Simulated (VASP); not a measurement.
OSZICAR of a VASP run on SiF$_{4}$:

File OSZICAR:
```
       N       E                     dE             d eps       ncg     rms          rms(c)
DAV:   1    -0.281833785430E+02   -0.28183E+02   -0.12028E-05    40   0.260E-02    0.627E-03
DAV:   2    -0.281833780597E+02    0.48337E-06   -0.24334E-06    32   0.118E-02    0.982E-04
DAV:   3    -0.281833781321E+02   -0.72445E-07   -0.36031E-07    32   0.406E-03    0.108E-03
DAV:   4    -0.281833781404E+02   -0.83119E-08   -0.68870E-08    28   0.183E-03
   1 F= -.28247651E+02 E0= -.28247651E+02  d E =-.141063E-14
```

Problem. Which electronic solver shows in the log?

Solution. It is blocked Davidson (ALGO = Normal, or the opening steps of other solvers). The INCAR had ALGO = Normal.

Problem. Can the final energy be trusted as converged?

Solution. The run converged. It stopped with EDIFF = 1E-6, NELM = 100 (PBE GGA with D3 dispersion (Becke-Johnson damping), plane waves, VASP's PBE PAW potentials (set 64)).

The cell is a molecule in a box.
